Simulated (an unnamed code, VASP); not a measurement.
# IrSeS (1T-IrSSe monolayer) in two plane-wave programs, part 2 of 2

Wanted: the spread between two codes on one cell, functional and k mesh. Of the first pair: The structure shown is the start of the unnamed-code relaxation below; VASP solves that cell, so the two are compared at the walk's first step.

VASP 6.6.1 and the unnamed code.

So far: Set-up; the unnamed code: relaxation, PBE with D3(BJ).

### 3. VASP: single point, PBE with D3(BJ), start cell, pair 1

Level of this step: PBE with D3(BJ), zero-moment start; plane waves and PAW (Se, Ir, S) (VASP).

The same cell, functional, mesh and smearing now go to VASP, with its own data sets.

Lines of VASP's logs that name or quote its potential files are left out.

Contents of INCAR:

```
SYSTEM = IrSeS
PREC = Accurate
ENCUT = 400
EDIFF = 1E-06
NELM = 200
ISMEAR = -1
SIGMA = 0.05
LREAL = .FALSE.
ALGO = Normal
GGA = PE
IVDW = 12
NBANDS = 18
ISPIN = 2
MAGMOM = 0 -0 0
LASPH = .TRUE.
LMAXMIX = 4
LORBIT = 11
LWAVE = .FALSE.
LCHARG = .FALSE.
ISIF = 2
LDIPOL = .TRUE.
IDIPOL = 3
DIPOL = 0.5 0.5 0.501
LVHAR = .TRUE.
GGA_COMPAT = .FALSE.
NELMDL = -8
KPAR = 2
```

Contents of POSCAR:

```
IrSeS
1.0
    3.4559570000      0.0000000000      0.0000000000
   -1.7279790000      2.9929470000      0.0000000000
    0.0000000000      0.0000000000     36.4084570000
Se Ir S
1 1 1
Direct
    0.6666668596      0.3333333333      0.4628045621
    0.0000001929      1.0000000000      0.5036720177
    0.3333335263      0.6666666666      0.5371954379
```

Contents of KPOINTS:

```
Automatic mesh
0
Gamma
12 12 1
0 0 0
```

Potentials, in the order of the species: Se, Ir and S (PBE family, release 64).

On the command line:

```bash
$ mpirun -np 2 vasp_std
```

Numbers of over 12 decimals in the logs are rounded to 6 here.

What it wrote:

```text
[banner, memory and clock lines left out]
running    2 mpi-ranks, on    1 nodes
 distrk:  each k-point on    1 cores,    2 groups
 distr:  one band on    1 cores,    1 groups

 POSCAR found type information on POSCAR SeIrS
 POSCAR found :  3 types and       3 ions
 LDA part: xc-table for (Slater+PW92), standard interpolation
 POSCAR, INCAR and KPOINTS ok, starting setup
 FFT: planning ... GRIDC
 FFT: planning ... GRID_SOFT
 FFT: planning ... GRID
 WAVECAR not read
 entering main loop
       N       E                     dE             d eps       ncg     rms          rms(c)
DAV:   1     0.159324841550E+03    0.15932E+03   -0.53295E+03  1376   0.630E+02
DAV:   2     0.149343818970E+01   -0.15783E+03   -0.14418E+03  2116   0.167E+02
DAV:   3    -0.173606802478E+02   -0.18854E+02   -0.18499E+02  1806   0.672E+01
DAV:   4    -0.177748962434E+02   -0.41422E+00   -0.40632E+00  1848   0.124E+01
DAV:   5    -0.177827604735E+02   -0.78642E-02   -0.78597E-02  1884   0.157E+00
DAV:   6    -0.177830491223E+02   -0.28865E-03   -0.28863E-03  2010   0.308E-01
DAV:   7    -0.177830595859E+02   -0.10464E-04   -0.10464E-04  1942   0.503E-02
DAV:   8    -0.177830600666E+02   -0.48074E-06   -0.48032E-06  1856   0.108E-02    0.190E+01
DAV:   9    -0.172988564786E+02    0.48420E+00   -0.45989E+00  2066   0.231E+01    0.981E+00
DAV:  10    -0.172705709751E+02    0.28286E-01   -0.32069E+00  2056   0.215E+01    0.625E+00
DAV:  11    -0.169686177826E+02    0.30195E+00   -0.71832E-01  1814   0.100E+01    0.590E-01
DAV:  12    -0.169681705467E+02    0.44724E-03   -0.70391E-02  1630   0.169E+00    0.278E-01
DAV:  13    -0.169681285907E+02    0.41956E-04   -0.70648E-03  1694   0.571E-01    0.165E-01
DAV:  14    -0.169680303994E+02    0.98191E-04   -0.74657E-04  1908   0.176E-01    0.888E-02
[...]
DAV:  20    -0.169681588599E+02   -0.24681E-04   -0.17444E-06  1490   0.447E-03    0.332E-03
DAV:  21    -0.169681973672E+02   -0.38507E-04   -0.57281E-06  1648   0.764E-03    0.270E-03
DAV:  22    -0.169682107444E+02   -0.13377E-04   -0.27745E-07  1568   0.292E-03    0.187E-03
DAV:  23    -0.169682276495E+02   -0.16905E-04   -0.27180E-07  1376   0.232E-03    0.107E-03
DAV:  24    -0.169682345321E+02   -0.68826E-05   -0.98221E-08  1564   0.108E-03    0.892E-04
DAV:  25    -0.169682378901E+02   -0.33580E-05   -0.17952E-08  1504   0.538E-04    0.676E-04
DAV:  26    -0.169682421618E+02   -0.42716E-05   -0.82221E-08  1350   0.674E-04    0.323E-04
DAV:  27    -0.169682429493E+02   -0.78751E-06   -0.74047E-09  1570   0.277E-04
   1 F= -.17858511E+02 E0= -.17838992E+02  d E =-.390389E-01  mag=     0.0000
```

Parts of OUTCAR (step 3):

```text
ion  position               nearest neighbor table
   1  0.667  0.333  0.463-   2 2.49   2 2.49   2 2.49
   2  0.000  0.000  0.504-   3 2.34   3 2.34   3 2.34   1 2.49   1 2.49   1 2.49
   3  0.333  0.667  0.537-   2 2.34   2 2.34   2 2.34

  LATTYP: Found a hexagonal cell.
 ALAT       =     3.4559570000
 C/A-ratio  =    10.5349855337

 Subroutine GETGRP returns: Found  6 space group operations
 (whereof  6 operations were pure point group operations)

The static configuration has the point symmetry C_3v.

 Found     19 irreducible k-points:

   k-points           NKPTS =     19   k-points in BZ     NKDIM =     19   number of bands    NBANDS=     18

   dimension x,y,z NGX =    24 NGY =   24 NGZ =  240
   dimension x,y,z NGXF=    48 NGYF=   48 NGZF=  480

   ENCUT  =  400.0 eV  29.40 Ry    5.42 a.u.   5.64  5.64 59.37*2*pi/ulx,y,z

   NELECT =      21.0000    total number of electrons

 k-points in reciprocal lattice and weights: Automatic mesh
   0.00000000  0.00000000  0.00000000       0.007
   0.08333333  0.00000000  0.00000000       0.042
   0.16666667  0.00000000  0.00000000       0.042
   0.25000000  0.00000000  0.00000000       0.042
   0.33333333  0.00000000  0.00000000       0.042
   0.41666667  0.00000000  0.00000000       0.042
   0.50000000  0.00000000  0.00000000       0.021
   0.08333333  0.08333333  0.00000000       0.042
   0.16666667  0.08333333  0.00000000       0.083
[...]
0.33333333  0.25000000  0.00000000       0.083
   0.33333333  0.33333333  0.00000000       0.014

 dipolmoment           0.000000      0.000000      0.007627 electrons x Angstroem

 average (electrostatic) potential at core
       1 -62.1747       2 -62.0163       3 -95.6494

 E-fermi :  -3.6528

 spin component 1
 k-point     1 :       0.0000    0.0000    0.0000
  band No.  band energies     occupation
    ...
      7      -6.0306      1.00000
      8      -5.4899      1.00000
      9      -4.3620      1.00000
     10      -3.8614      0.98482
     11      -3.8614      0.98482
     12      -0.1783      0.00000
     13      -0.1783      0.00000
     14       0.8264      0.00000
     15       1.3060      0.00000
     16       1.6257      0.00000
    ...

 k-point     2 :       0.0833    0.0000    0.0000
  band No.  band energies     occupation
    ...
      6      -6.2572      1.00000
      7      -6.1521      1.00000
      8      -5.3920      1.00000
      9      -4.7283      1.00000
     10      -3.7524      0.87980
     11      -3.6148      0.31854
     12      -0.7042      0.00000
     13      -0.3118      0.00000
     14       1.0168      0.00000
     15       1.4374      0.00000
    ...

 k-point     3 :       0.1667    0.0000    0.0000
  band No.  band energies     occupation
    ...
      5      -8.7844      1.00000
      6      -7.0091      1.00000
      7      -6.3774      1.00000
      8      -5.4683      1.00000
      9      -4.7920      1.00000
     10      -3.5982      0.25107
     11      -3.4597      0.02058
     12      -1.4860      0.00000
     13      -0.5587      0.00000
     14       1.4656      0.00000
    ...

 k-point     4 :       0.2500    0.0000    0.0000
  band No.  band energies     occupation
    ...
      6      -7.9829      1.00000
      7      -6.4821      1.00000
      8      -5.6832      1.00000
      9      -4.8252      1.00000
     10      -3.6671      0.57066
     11      -3.5917      0.22764
     12      -1.6457      0.00000
     13      -0.6728      0.00000
     14       1.9963      0.00000
     15       2.2421      0.00000
    ...

 k-point     5 :       0.3333    0.0000    0.0000
  band No.  band energies     occupation
    ...
      7      -6.3315      1.00000
      8      -5.9273      1.00000
      9      -5.2463      1.00000
     10      -4.0191      0.99934
     11      -3.8262      0.96973
     12      -1.1763      0.00000
     13      -0.6136      0.00000
     14       1.6432      0.00000
     15       2.8884      0.00000
     16       3.1567      0.00000
    ...

 k-point     6 :       0.4167    0.0000    0.0000
  band No.  band energies     occupation
    ...
      7      -6.1653      1.00000
      8      -5.9644      1.00000
      9      -5.4617      1.00000
     10      -4.5120      1.00000
     11      -4.2238      0.99999
     12      -0.6382      0.00000
     13      -0.5121      0.00000
     14       1.3556      0.00000
     15       2.5667      0.00000
     16       3.7913      0.00000
    ...

 Edisp (eV)   -0.89027

  Total       2.52610     2.52610     0.38487    -0.00000     0.00000     0.00000
  in kB      10.74711    10.74711     1.63740    -0.00000     0.00000     0.00000
  external pressure =        7.71 kB  Pullay stress =        0.00 kB

  energy-cutoff  :      400.00
  volume of cell :      376.59
      direct lattice vectors                 reciprocal lattice vectors
     3.455957000  0.000000000  0.000000000     0.289355452  0.167059472  0.000000000
    -1.727979000  2.992947000  0.000000000     0.000000000  0.334118847  0.000000000
     0.000000000  0.000000000 36.408457000     0.000000000  0.000000000  0.027466146

 POSITION                                       TOTAL-FORCE (eV/Angst)
 -----------------------------------------------------------------------------------
      1.72798      0.99765     16.85000         0.000000      0.000000     -0.518397
      0.00000      0.00000     18.33792         0.000000      0.000000      0.823628
      0.00000      1.99530     19.55846        -0.000000      0.000000     -0.305231
 -----------------------------------------------------------------------------------
    total drift:                               -0.000623     -0.000001      0.000195

  FREE ENERGIE OF THE ION-ELECTRON SYSTEM (eV)
  ---------------------------------------------------
  free  energy   TOTEN  =       -17.8585110035 eV

  energy  without entropy=      -17.8194720772  energy(sigma->0) =      -17.83899154

 vacuum level on the upper side and lower side of the slab         1.729         1.596

 total charge
# of ion       s       p       d       tot
------------------------------------------
    1        1.480   2.283   0.064   3.827
    2        0.670   0.701   7.102   8.473
    3        1.351   2.301   0.000   3.652
--------------------------------------------------
tot          3.501   5.284   7.167  15.952

 magnetization (x)
# of ion       s       p       d       tot
------------------------------------------
    1       -0.000   0.000   0.000   0.000
    2        0.000   0.000   0.000   0.000
    3       -0.000   0.000   0.000   0.000
--------------------------------------------------
tot          0.000   0.000   0.000   0.000

[... 6 further parts left out ...]
```

This run allows spin, but its moments start at zero, where symmetry between the spins tends to hold them, although Ir can carry a moment. Its electron count is odd, so without a moment it is a metal by construction.

### 4. Differences

Known differences besides the potentials themselves: the unnamed code cuts the interaction across the vacuum, VASP repeats the sheet with a dipole correction (LDIPOL); the data sets hold 39 valence electrons in the unnamed code (on its PAW soft_1 files) and 21 in VASP; the cutoff is 420 eV in the unnamed code and 400 eV in VASP. Total energies have different zeros and are not compared.

Forces (eV/Å; atoms numbered as in POSCAR):

| atom | unnamed code x, y, z | VASP x, y, z |
| --- | --- | --- |
| Se1 | 0.000, 0.000, -0.462 | 0.000, 0.000, -0.518 |
| Ir2 | 0.000, 0.000, 0.822 | 0.000, 0.000, 0.824 |
| S3 | 0.000, 0.000, -0.359 | 0.000, 0.000, -0.305 |

The forces differ by 26 meV/Å r.m.s., which is 7.7 % of the r.m.s. force of 0.340 eV/Å (both taken over all components). Moments aren't recorded for both runs of this pair, so they may hold unlike magnetic states. Where the cell holds vacuum, a pressure given here is an average over it and none of the material.

### 5. Further runs

Further runs change the set-up of one program: the unnamed code's method, potentials or start, or VASP's data sets, cutoff or form of LDA. The table gives that difference for each run.

| run | r.m.s. force difference (meV/Å) |
| --- | --- |
| as above | 26 |
| VASP with the data sets Se_sv_GW, Ir and S and a cutoff of 620 eV | 22 |

### 6. The unnamed code: relaxation, PBE with D3(BJ)

This run makes the geometry at which the two programs are then compared.

The structure compared here is the end of the unnamed-code relaxation.

This is the run of step 2 again, met here at its other cell.

### 7. VASP: single point, PBE with D3(BJ), relaxed cell, pair 2

The same cell, functional, mesh and smearing now go to VASP, with its own data sets.

INCAR is that of step 3.

Contents of POSCAR:

```
IrSeS
1.0
    3.5975472929      0.0000000000      0.0000000000
   -1.7987736465      3.1155673470      0.0000000000
    0.0000000000      0.0000000000     36.4084566990
Se Ir S
1 1 1
Direct
    0.6666666667      0.3333333333      0.4649514813
    0.0000000000      1.0000000000      0.5047938962
    0.3333333334      0.6666666666      0.5339266367
```

KPOINTS is that of step 3.

On the command line:

```bash
$ mpirun -np 2 vasp_std
```

What it wrote:

```text
[... set-up lines as in an earlier step ...]
 entering main loop
       N       E                     dE             d eps       ncg     rms          rms(c)
DAV:   1     0.160667026016E+03    0.16067E+03   -0.52605E+03  1384   0.626E+02
DAV:   2     0.166092114541E+01   -0.15901E+03   -0.14719E+03  2246   0.160E+02
DAV:   3    -0.176007007155E+02   -0.19262E+02   -0.19004E+02  1780   0.663E+01
DAV:   4    -0.180035529180E+02   -0.40285E+00   -0.40141E+00  1910   0.123E+01
[...]
DAV:  26    -0.171464193892E+02   -0.22496E-05   -0.21979E-08  1418   0.499E-04    0.123E-04
DAV:  27    -0.171464205754E+02   -0.11862E-05   -0.14670E-08  1414   0.339E-04    0.757E-05
DAV:  28    -0.171464209827E+02   -0.40729E-06   -0.22476E-09  1504   0.159E-04
   1 F= -.17979792E+02 E0= -.17969210E+02  d E =-.211642E-01  mag=    -0.0000
```

OUTCAR, selected parts (step 7):

```text
 Edisp (eV)   -0.83337

  Total       0.11323     0.11323     0.09199    -0.00000     0.00000    -0.00000
  in kB       0.44457     0.44457     0.36116    -0.00000     0.00000    -0.00000
  external pressure =        0.42 kB  Pullay stress =        0.00 kB

 POSITION                                       TOTAL-FORCE (eV/Angst)
 -----------------------------------------------------------------------------------
      1.79877      1.03852     16.92817        -0.000000      0.000000     -0.036251
      0.00000      0.00000     18.37877         0.000000     -0.000000     -0.012638
      0.00000      2.07704     19.43944         0.000000     -0.000000      0.048890
 -----------------------------------------------------------------------------------
    total drift:                               -0.000001      0.000000     -0.000196

  FREE ENERGIE OF THE ION-ELECTRON SYSTEM (eV)
  ---------------------------------------------------
  free  energy   TOTEN  =       -17.9797922219 eV

  energy  without entropy=      -17.9586279744  energy(sigma->0) =      -17.96921010

 magnetization (x)
# of ion       s       p       d       tot
------------------------------------------
    1        0.000  -0.000   0.000  -0.000
    2        0.000   0.000  -0.000  -0.000
    3        0.000   0.000   0.000   0.000
--------------------------------------------------
tot          0.000  -0.000  -0.000  -0.000

[... 1 part as in an earlier step ...]

[... 2 further parts left out ...]
[key lines of the parts left out:]
E-fermi :  -3.8574
```

### 8. Side by side

What differs besides the data sets and the points named for the pairs above, as far as they apply: the data sets hold 39 valence electrons in the unnamed code (on its PAW soft_1 files) and 21 in VASP. Total energies have different zeros and are not compared.

Forces (eV/Å; atoms numbered as in POSCAR):

| atom | unnamed code x, y, z | VASP x, y, z |
| --- | --- | --- |
| Se1 | 0.000, 0.000, 0.001 | 0.000, 0.000, -0.036 |
| Ir2 | 0.000, 0.000, 0.000 | 0.000, 0.000, -0.013 |
| S3 | 0.000, 0.000, -0.001 | 0.000, 0.000, 0.049 |

The forces differ by 21 meV/Å r.m.s., where the r.m.s. force is 0.000 eV/Å in the unnamed code and 0.021 eV/Å in VASP: the atoms lie near their places of rest in the unnamed code, so a percentage would say little (all taken over all components). Where the cell holds vacuum, a pressure given here is an average over it and none of the material.

### 9. What came out

```yaml
r_m_s_force_difference_single_point_pbe_with_d3_bj_start_cell_pair_1: 7.7 % of the r.m.s. force
r_m_s_force_difference_single_point_pbe_with_d3_bj_relaxed_cell_pair_2: 21 meV/Å
```

**Reading.** The r.m.s. force difference is 7.7 % of the r.m.s. force (single point, PBE with D3(BJ), start cell, pair 1), beyond the 3 % picked in this series as the mark of a large difference. The data sets hold unlike numbers of valence electrons (39 in the unnamed code and 21 in VASP), so part of the differences may come from the potentials. For single point, PBE with D3(BJ), start cell, pair 1, no further run moves any of the tabulated differences by more than a quarter of its size. What causes the difference of the single point, PBE with D3(BJ), relaxed cell, pair 2 pair stays open here. Such differences can come from data sets, numerical settings and the points named under the comparisons, not from the functional's error against experiment.

[Lines on the potential files, build, host, timing and source positions are cut from VASP's logs without a mark.]

[Logs are printed without paths, hosts, clocks, repeated set-up lines and the standing remarks that a program may print on its own settings, such as how far it seeks lower states.]

[Hosts, paths, dates, database ids (printed as entryN), source tags and the programs' standing remarks are cut or masked in the printed files.]

[VASP runs that did not converge can be left out without a line of their own.]
